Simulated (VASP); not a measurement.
Calculation: PBE GGA, VASP's PBE PAW potentials (set 64) (plane waves; VASP).

The input files of a VASP run:

**INCAR**
```
ALGO = Normal
DIPOL = 0.5 0.5 0.5
EDIFF = 1E-6
ENCUT = 400
GGA = PE
IDIPOL = 3
ISMEAR = 0
LASPH = .TRUE.
LCHARG = .FALSE.
LDIPOL = .TRUE.
LMAXMIX = 6
LORBIT = 11
LREAL = .FALSE.
LVHAR = .TRUE.
LWAVE = .FALSE.
NELM = 100
NELMIN = 4
PREC = Normal
SIGMA = 0.05
SYSTEM = HgSe(110) slab
```

### POSCAR
```
HgSe(110) slab
1
    6.2704467616     0.0000000000     0.0000000000
    0.0000000000     4.4338751894     0.0000000000
    0.0000000000     0.0000000000    28.7714788074
Hg Se
6 6
Direct
  0.9533889744   0.0000000000   0.6711585250
  0.5038184453   0.5000000000   0.6265136028
  0.0013663560   0.0000000000   0.5293959419
  0.5013663560   0.5000000000   0.4706040581
  0.0038184453   0.0000000000   0.3734863972
  0.4533889744   0.5000000000   0.3288414750
  0.2677539274   0.0000000000   0.6101548152
  0.7617411100   0.5000000000   0.6995286513
  0.2619311867   0.0000000000   0.4566058588
  0.7619311867   0.5000000000   0.5433941412
  0.2617411100   0.0000000000   0.3004713487
  0.7677539274   0.5000000000   0.3898451848
```

File KPOINTS:
```
kpoints
0
G
 3 5 1
0 0 0
```

POTCAR, in this order: Hg Se (PBE.64 set). Program: vasp_std. Read from the step before: WAVECAR.

Unless said otherwise, spin-orbit coupling is left out, though it shifts the bands of the heavy elements here.

Q: What does the run give for the energy per atom (σ→0), band gap (on the k-mesh)?

A: 
| Property | Value |
|---|---|
| energy per atom (σ→0) | -2.005 eV/atom |
| band gap (on the k-mesh) | 0.24 eV |

OSZICAR:
```
       N       E                     dE             d eps       ncg     rms          rms(c)
DAV:   1    -0.240627617726E+02   -0.24063E+02   -0.10013E-05   768   0.200E-02    0.650E-03
DAV:   2    -0.240627612797E+02    0.49293E-06   -0.11215E-06   552   0.110E-02    0.269E-03
DAV:   3    -0.240627611719E+02    0.10775E-06   -0.54722E-07   512   0.377E-03    0.113E-03
DAV:   4    -0.240627611836E+02   -0.11682E-07   -0.17141E-07   472   0.227E-03
   1 F= -.24062761E+02 E0= -.24062756E+02  d E =-.100426E-04
```

The cell is a thin slab with vacuum, built from HgSe (zinc blende): (110) face.
